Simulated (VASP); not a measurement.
These are PBEsol GGA, VASP's PBE PAW potentials (set 64) (plane waves; VASP 6.6.1) values and carry that method's errors.

Input for VASP

File POSCAR:
```
SrTe
1
   -0.0000000000     3.1260980184     3.1260980184
    3.1260980184    -0.0000000000     3.1260980184
    3.1260980184     3.1260980184     0.0000000000
Sr Te
1 1
Direct
  0.0000000000   0.0000000000   0.0000000000
  0.2500000000   0.2500000000   0.2500000000
```

INCAR:
```
LCHARG=.FALSE.
LREAL=.FALSE.
LWAVE=.FALSE.
ISMEAR=0   # Gaussian
LASPH=.TRUE.   # aspherical one-centre terms
SIGMA=0.05   # width (eV)
IBRION=2   # conjugate gradients
LMAXMIX=4   # l cut-off of mixed one-centre charges
ISIF=3
EDIFFG=-0.02
PSTRESS=300
ENCUT=500
NSW=40   # most ionic steps
ALGO=Normal   # blocked Davidson
PREC=Accurate
EDIFF=1E-6   # SCF stop (eV)
GGA=PS   # PBEsol
NELM=100   # most electronic steps
SYSTEM=SrTe
```

KPOINTS:
```
kpoints
0
G
  7 7 7
0 0 0
```

POTCAR, in this order: Sr_sv Te (PBE.64 set). Program: vasp_std.

### Question
Estimate the energy per atom (σ→0), without the PV term.

### Answer

```yaml
energy per atom (σ→0): -2.858 eV/atom
```

File OSZICAR:
```
...
DAV:   7    -0.571923206281E+01    0.69566E-01   -0.31969E-01   544   0.347E+00    0.131E+00
DAV:   8    -0.571631108869E+01    0.29210E-02   -0.27726E-02   552   0.980E-01    0.388E-01
DAV:   9    -0.571659530699E+01   -0.28422E-03   -0.93445E-04   612   0.241E-01    0.158E-01
DAV:  10    -0.571672643125E+01   -0.13112E-03   -0.90372E-05   576   0.772E-02    0.701E-02
DAV:  11    -0.571676546337E+01   -0.39032E-04   -0.31478E-05   564   0.401E-02    0.191E-02
DAV:  12    -0.571677171472E+01   -0.62513E-05   -0.63714E-06   556   0.178E-02    0.299E-03
DAV:  13    -0.571677183496E+01   -0.12024E-06   -0.24417E-07   452   0.388E-03
   1 F= 0.57238187E+01 E0= 0.57238187E+01  d E =0.572382E+01
```

The structure was generated: SrTe was put into the zinc blende type (F-43m), which need not be its known phase. It was relaxed first under an external pressure of 30 GPa. With PSTRESS set, F and E0 in the last line of OSZICAR include the PV term, so they are enthalpies; the energy itself is in the last DAV line.
